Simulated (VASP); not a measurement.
OSZICAR of a VASP run on BaZrO3 (cubic perovskite):

**OSZICAR**
```
...
RMM:   1    -0.849862994143E+00   -0.84986E+00   -0.35451E+00  1002   0.479E+00
RMM:   2    -0.874204673508E+00   -0.24342E-01   -0.11043E-01  1093   0.113E+00
RMM:   3    -0.880359400871E+00   -0.61547E-02   -0.22198E-02  1167   0.418E-01
RMM:   4    -0.882068857607E+00   -0.17095E-02   -0.39988E-03  1186   0.166E-01
RMM:   5    -0.882359917908E+00   -0.29106E-03   -0.11943E-03  1161   0.750E-02
RMM:   6    -0.882455317494E+00   -0.95400E-04   -0.40576E-04  1131   0.368E-02
RMM:   7    -0.882476305067E+00   -0.20988E-04   -0.45218E-04  1126   0.207E-02
RMM:   8    -0.882489701647E+00   -0.13397E-04   -0.30672E-04  1091   0.129E-02
RMM:   9    -0.882496381665E+00   -0.66800E-05   -0.17564E-04  1079   0.821E-03
RMM:  10    -0.882500218393E+00   -0.38367E-05   -0.14101E-04  1056   0.556E-03
RMM:  11    -0.882502364207E+00   -0.21458E-05   -0.80450E-05  1019   0.352E-03
RMM:  12    -0.882503647602E+00   -0.12834E-05   -0.61380E-05   977   0.244E-03
RMM:  13    -0.882503995731E+00   -0.34813E-06   -0.38342E-05   941   0.158E-03
RMM:  14    -0.882504356486E+00   -0.36075E-06   -0.24821E-05   871   0.107E-03
RMM:  15    -0.882504403645E+00   -0.47159E-07   -0.17710E-05   826   0.735E-04
RMM:  16    -0.882504482873E+00   -0.79227E-07   -0.10453E-05   772   0.535E-04
RMM:  17    -0.882504492347E+00   -0.94748E-08   -0.83613E-06   732   0.425E-04
RMM:  18    -0.882504505944E+00   -0.13597E-07   -0.53845E-06   697   0.361E-04
RMM:  19    -0.882504509280E+00   -0.33361E-08   -0.46613E-06   640   0.329E-04
RMM:  20    -0.882504512225E+00   -0.29451E-08   -0.34320E-06   613   0.310E-04
RMM:  21    -0.882504513854E+00   -0.16281E-08   -0.28901E-06   587   0.299E-04
RMM:  22    -0.882504514508E+00   -0.65475E-09   -0.24586E-06   570   0.292E-04
RMM:  23    -0.882504515202E+00   -0.69393E-09   -0.19455E-06   561   0.287E-04
 Linear response to external field (no local field effect), progress :
  Direction:   3
       N       E                     dE             d eps       ncg     rms          rms(c)
RMM:   1    -0.104560699013E+01   -0.10456E+01   -0.44943E+00   921   0.518E+00
RMM:   2    -0.107844027289E+01   -0.32833E-01   -0.19385E-01  1023   0.119E+00
RMM:   3    -0.108636271570E+01   -0.79224E-02   -0.34992E-02  1080   0.416E-01
RMM:   4    -0.108844842699E+01   -0.20857E-02   -0.74360E-03  1096   0.168E-01
RMM:   5    -0.108889040263E+01   -0.44198E-03   -0.25403E-03  1052   0.772E-02
RMM:   6    -0.108902182874E+01   -0.13143E-03   -0.72057E-04   978   0.367E-02
RMM:   7    -0.108904954925E+01   -0.27721E-04   -0.34403E-04   962   0.201E-02
RMM:   8    -0.108906610834E+01   -0.16559E-04   -0.25250E-04   928   0.125E-02
RMM:   9    -0.108907347423E+01   -0.73659E-05   -0.13247E-04   906   0.755E-03
RMM:  10    -0.108907794994E+01   -0.44757E-05   -0.10592E-04   884   0.516E-03
RMM:  11    -0.108908002454E+01   -0.20746E-05   -0.42868E-05   845   0.303E-03
RMM:  12    -0.108908132420E+01   -0.12997E-05   -0.34172E-05   825   0.211E-03
RMM:  13    -0.108908164486E+01   -0.32067E-06   -0.14059E-05   808   0.128E-03
RMM:  14    -0.108908201371E+01   -0.36885E-06   -0.10864E-05   757   0.879E-04
RMM:  15    -0.108908206924E+01   -0.55534E-07   -0.45610E-06   710   0.610E-04
RMM:  16    -0.108908216266E+01   -0.93420E-07   -0.37733E-06   655   0.462E-04
RMM:  17    -0.108908217453E+01   -0.11863E-07   -0.12044E-06   611   0.375E-04
RMM:  18    -0.108908218856E+01   -0.14030E-07   -0.69244E-07   598   0.324E-04
RMM:  19    -0.108908219201E+01   -0.34572E-08   -0.48952E-08   566   0.296E-04
 Linear response to external field, progress :
  Direction:   1
       N       E                     dE             d eps       ncg     rms          rms(c)
RMM:   1    -0.813850554952E+00   -0.81385E+00   -0.33424E+00  1747   0.465E+00
RMM:   2    -0.837968746819E+00   -0.24118E-01   -0.12296E-01  1800   0.107E+00    0.129E+00
RMM:   3    -0.830219508435E+00    0.77492E-02   -0.47294E-02  1525   0.113E+00    0.746E-01
RMM:   4    -0.864437957586E+00   -0.34218E-01   -0.31717E-02  1538   0.110E+00    0.208E-01
RMM:   5    -0.879827885244E+00   -0.15390E-01   -0.83321E-03  1818   0.392E-01    0.484E-02
RMM:   6    -0.882025901386E+00   -0.21980E-02   -0.16811E-03  1897   0.154E-01    0.378E-02
RMM:   7    -0.883392391000E+00   -0.13665E-02   -0.55432E-04  1906   0.755E-02    0.224E-02
RMM:   8    -0.884266928604E+00   -0.87454E-03   -0.31738E-04  1865   0.466E-02    0.310E-03
RMM:   9    -0.884495868746E+00   -0.22894E-03   -0.21192E-04  1957   0.229E-02    0.103E-03
RMM:  10    -0.884538584918E+00   -0.42716E-04   -0.15574E-04  2001   0.127E-02    0.141E-03
RMM:  11    -0.884565904207E+00   -0.27319E-04   -0.81636E-05  1978   0.761E-03    0.121E-03
RMM:  12    -0.884599303886E+00   -0.33400E-04   -0.63894E-05  1964   0.514E-03    0.744E-04
RMM:  13    -0.884631668288E+00   -0.32364E-04   -0.35803E-05  1945   0.337E-03    0.276E-04
RMM:  14    -0.884632749160E+00   -0.10809E-05   -0.27153E-05  1902   0.204E-03    0.189E-04
RMM:  15    -0.884636851963E+00   -0.41028E-05   -0.15232E-05  1800   0.129E-03    0.667E-05
RMM:  16    -0.884638801691E+00   -0.19497E-05   -0.10637E-05  1789   0.876E-04    0.648E-05
RMM:  17    -0.884641450278E+00   -0.26486E-05   -0.62256E-06  1738   0.615E-04    0.958E-06
 Linear response to external field, progress :
  Direction:   2
       N       E                     dE             d eps       ncg     rms          rms(c)
RMM:   1    -0.813846684661E+00   -0.81385E+00   -0.33423E+00  1747   0.465E+00
RMM:   2    -0.837973338709E+00   -0.24127E-01   -0.12296E-01  1798   0.107E+00    0.129E+00
RMM:   3    -0.830232042884E+00    0.77413E-02   -0.47256E-02  1524   0.113E+00    0.746E-01
RMM:   4    -0.864438881141E+00   -0.34207E-01   -0.31560E-02  1534   0.110E+00    0.208E-01
RMM:   5    -0.879828733899E+00   -0.15390E-01   -0.83197E-03  1819   0.391E-01    0.484E-02
RMM:   6    -0.882022988617E+00   -0.21943E-02   -0.15788E-03  1900   0.153E-01    0.379E-02
RMM:   7    -0.883386492730E+00   -0.13635E-02   -0.90367E-04  1901   0.752E-02    0.224E-02
RMM:   8    -0.884265038419E+00   -0.87855E-03   -0.44515E-04  1864   0.464E-02    0.312E-03
RMM:   9    -0.884497204039E+00   -0.23217E-03   -0.27826E-04  1956   0.228E-02    0.104E-03
RMM:  10    -0.884538401724E+00   -0.41198E-04   -0.19426E-04  2000   0.126E-02    0.142E-03
RMM:  11    -0.884567626539E+00   -0.29225E-04   -0.12274E-04  1987   0.760E-03    0.119E-03
RMM:  12    -0.884599500643E+00   -0.31874E-04   -0.86406E-05  1962   0.504E-03    0.757E-04
RMM:  13    -0.884630292674E+00   -0.30792E-04   -0.58356E-05  1940   0.331E-03    0.252E-04
RMM:  14    -0.884632109372E+00   -0.18167E-05   -0.39539E-05  1890   0.202E-03    0.192E-04
RMM:  15    -0.884636794426E+00   -0.46851E-05   -0.27502E-05  1820   0.130E-03    0.532E-05
RMM:  16    -0.884638359614E+00   -0.15652E-05   -0.20133E-05  1779   0.873E-04    0.714E-05
RMM:  17    -0.884641063501E+00   -0.27039E-05   -0.15406E-05  1704   0.600E-04    0.142E-05
RMM:  18    -0.884641629406E+00   -0.56590E-06   -0.11769E-05  1477   0.438E-04    0.296E-05
RMM:  19    -0.884642406525E+00   -0.77712E-06   -0.85579E-06  1379   0.346E-04    0.144E-05
RMM:  20    -0.884643682128E+00   -0.12756E-05   -0.71720E-06  1475   0.310E-04    0.952E-06
 Linear response to external field, progress :
  Direction:   3
       N       E                     dE             d eps       ncg     rms          rms(c)
RMM:   1    -0.813375567332E+00   -0.81338E+00   -0.33376E+00  1736   0.464E+00
RMM:   2    -0.838018948654E+00   -0.24643E-01   -0.12282E-01  1779   0.106E+00    0.129E+00
RMM:   3    -0.830239980410E+00    0.77790E-02   -0.46730E-02  1516   0.113E+00    0.746E-01
RMM:   4    -0.864477693682E+00   -0.34238E-01   -0.31328E-02  1527   0.109E+00    0.208E-01
RMM:   5    -0.879821513056E+00   -0.15344E-01   -0.82282E-03  1791   0.388E-01    0.484E-02
RMM:   6    -0.882045371596E+00   -0.22239E-02   -0.16940E-03  1869   0.151E-01    0.375E-02
RMM:   7    -0.883417213959E+00   -0.13718E-02   -0.48959E-04  1881   0.740E-02    0.219E-02
RMM:   8    -0.884269928749E+00   -0.85271E-03   -0.35717E-04  1849   0.455E-02    0.301E-03
RMM:   9    -0.884498178187E+00   -0.22825E-03   -0.19510E-04  1942   0.222E-02    0.110E-03
RMM:  10    -0.884541886793E+00   -0.43709E-04   -0.14950E-04  1988   0.122E-02    0.138E-03
RMM:  11    -0.884568080874E+00   -0.26194E-04   -0.80847E-05  1980   0.731E-03    0.122E-03
RMM:  12    -0.884599144780E+00   -0.31064E-04   -0.68110E-05  1947   0.487E-03    0.777E-04
RMM:  13    -0.884636100654E+00   -0.36956E-04   -0.37690E-05  1893   0.329E-03    0.365E-04
RMM:  14    -0.884633941213E+00    0.21594E-05   -0.33517E-05  1907   0.197E-03    0.195E-04
RMM:  15    -0.884637266168E+00   -0.33250E-05   -0.17877E-05  1806   0.126E-03    0.649E-05
RMM:  16    -0.884638489306E+00   -0.12231E-05   -0.14853E-05  1717   0.834E-04    0.690E-05
RMM:  17    -0.884641447386E+00   -0.29581E-05   -0.72762E-06  1704   0.592E-04    0.118E-05
RMM:  18    -0.884641710606E+00   -0.26322E-06   -0.58112E-06  1413   0.423E-04    0.277E-05
RMM:  19    -0.884642778801E+00   -0.10682E-05   -0.25703E-06  1390   0.344E-04    0.639E-06
```

### Question
Which electronic solver shows in the log?

### Answer
The lines shown are labelled RMM (residual minimisation). They belong to the linear response to an electric field (LEPSILON = .TRUE.), so they don't tell the ALGO of the ground-state run. The INCAR had ALGO = Normal, which uses blocked Davidson for the ground state.

### Question
Can the final energy be trusted as converged?

### Answer
The lines shown can't tell, since the steps of the ground state are cut. The energies in them are those of the linear response, not the crystal's total energy, which is -41.724 eV per cell. In the response with local field effects, the last steps still change the energy by more than EDIFF, so that part isn't converged to EDIFF. The run had EDIFF = 1E-8, NELM = 100 (PBE GGA, plane waves, VASP's PBE PAW potentials (set 64)).

The compound is BaZrO3 in the cubic perovskite structure. It was relaxed first.
